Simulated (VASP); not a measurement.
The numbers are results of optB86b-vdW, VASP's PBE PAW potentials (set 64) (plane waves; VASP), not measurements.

The input files of a VASP run:

### INCAR
```
AGGAC = 0.0
ALGO = Normal
EDIFF = 1E-7
ENCUT = 520
GGA = MK
ISIF = 2
ISMEAR = 0
LASPH = T
LCHARG = F
LREAL = F
LUSE_VDW = T
LWAVE = F
NELM = 100
PARAM1 = 0.1234
PARAM2 = 1.0
PREC = Accurate
SIGMA = 0.05
SYSTEM = LiH
```

**POSCAR**
```
LiH
1
    0.0000000000     1.9870099681     1.9870099681
    1.9870099681     0.0000000000     1.9870099681
    1.9870099681     1.9870099681     0.0000000000
Li H
1 1
Direct
  1.0000000000   1.0000000000   1.0000000000
  0.5000000000   0.5000000000   0.5000000000
```

KPOINTS:
```
Regular mesh
0
gamma
 11 11 11
```

POTCAR, in this order: Li_sv H (PBE.64 set). Program: vasp_std.

What VASP printed:

File OSZICAR:
```
       N       E                     dE             d eps       ncg     rms          rms(c)
DAV:   1    -0.808670316819E+00   -0.80867E+00   -0.15050E+03   684   0.610E+02
DAV:   2    -0.545153422881E+01   -0.46429E+01   -0.46428E+01   882   0.676E+01
DAV:   3    -0.554589259202E+01   -0.94358E-01   -0.94358E-01   864   0.895E+00
DAV:   4    -0.554729615102E+01   -0.14036E-02   -0.14036E-02   876   0.823E-01
DAV:   5    -0.554730117377E+01   -0.50227E-05   -0.50227E-05   876   0.468E-02    0.306E+00
DAV:   6    -0.534204872757E+01    0.20525E+00   -0.18708E-01   750   0.203E+00    0.153E+00
DAV:   7    -0.527771372518E+01    0.64335E-01   -0.23831E-01   852   0.254E+00    0.239E-01
DAV:   8    -0.528039631676E+01   -0.26826E-02   -0.74503E-03   780   0.764E-01    0.448E-02
DAV:   9    -0.528036845077E+01    0.27866E-04   -0.29171E-04   996   0.101E-01    0.120E-02
DAV:  10    -0.528036782868E+01    0.62208E-06   -0.11118E-05   804   0.304E-02    0.344E-03
DAV:  11    -0.528036713354E+01    0.69515E-06   -0.74329E-07   906   0.865E-03    0.110E-03
DAV:  12    -0.528036577727E+01    0.13563E-05   -0.58426E-08   732   0.261E-03    0.137E-03
DAV:  13    -0.528036653396E+01   -0.75669E-06   -0.30976E-08   420   0.178E-03    0.112E-04
DAV:  14    -0.528036658321E+01   -0.49243E-07   -0.33662E-09   336   0.682E-04
   1 F= -.52803666E+01 E0= -.52803666E+01  d E =-.176833E-12
```

### OUTCAR
```
------------------------ aborting loop because EDIFF is reached ----------------------------------------
  FORCE on cell =-STRESS in cart. coord.  units (eV):
  Direction    XX          YY          ZZ          XY          YZ          ZX
  --------------------------------------------------------------------------------------
  Total        0.0944998      0.0944998      0.0944998      0.0000000     -0.0000000     -0.0000000
  in kB        9.6496448      9.6496448      9.6496448      0.0000000     -0.0000000     -0.0000000
  external PRESSURE =       9.6496448 kB  Pullay stress =       0.0000000 kB
  volume of cell :       15.69
      direct lattice vectors                 reciprocal lattice vectors
     0.000000000  1.987009968  1.987009968    -0.251634369  0.251634369  0.251634369
     1.987009968  0.000000000  1.987009968     0.251634369 -0.251634369  0.251634369
     1.987009968  1.987009968  0.000000000     0.251634369  0.251634369 -0.251634369
  FREE ENERGIE OF THE ION-ELECTRON SYSTEM (eV)
  ---------------------------------------------------
  free  energy   TOTEN  =        -5.2803665832 eV

  energy  without entropy=       -5.2803665832  energy(sigma->0) =       -5.28036658
```
(Selected blocks of OUTCAR.)

OUTCAR:
```
 val. band max:        0.1181529478   @ k =  -0.4545   0.4545   0.0000

 cond. band min:       3.4457343793   @ k =  -0.4545   0.4545   0.0000


 Fermi energy:         0.3477541941

 k-point     1 :       0.0000    0.0000    0.0000
  band No.  band energies     occupation
      1     -44.0429      2.00000
      2      -5.2899      2.00000
      3      16.7414      0.00000
      4      18.3710      0.00000
      5      18.3710      0.00000
      6      18.3710      0.00000

 k-point     2 :       0.0909    0.0000    0.0000
  band No.  band energies     occupation
      1     -44.0390      2.00000
      2      -5.1431      2.00000
      3      15.4226      0.00000
      4      17.5772      0.00000
      5      18.0440      0.00000
      6      18.0440      0.00000

 k-point     3 :       0.1818    0.0000    0.0000
  band No.  band energies     occupation
      1     -44.0281      2.00000
      2      -4.7116      2.00000
      3      12.4589      0.00000
      4      16.4235      0.00000
      5      17.4679      0.00000
      6      17.4679      0.00000

 k-point     4 :       0.2727    0.0000    0.0000
  band No.  band energies     occupation
      1     -44.0140      2.00000
      2      -4.0345      2.00000
      3       9.4555      0.00000
      4      15.3945      0.00000
      5      17.0607      0.00000
      6      17.0607      0.00000

 k-point     5 :       0.3636    0.0000    0.0000
  band No.  band energies     occupation
      1     -44.0009      2.00000
      2      -3.2265      2.00000
      3       7.0031      0.00000
      4      14.6384      0.00000
      5      16.9344      0.00000
      6      16.9345      0.00000

 k-point     6 :       0.4545    0.0000    0.0000
  band No.  band energies     occupation
      1     -43.9932      2.00000
      2      -2.5898      2.00000
      3       5.5258      0.00000
      4      14.2422      0.00000
      5      17.0024      0.00000
      6      17.0024      0.00000
...
```

The compound is LiH in the rock salt structure. This cell is one point of a volume scan, at 0.97 of the reference volume.
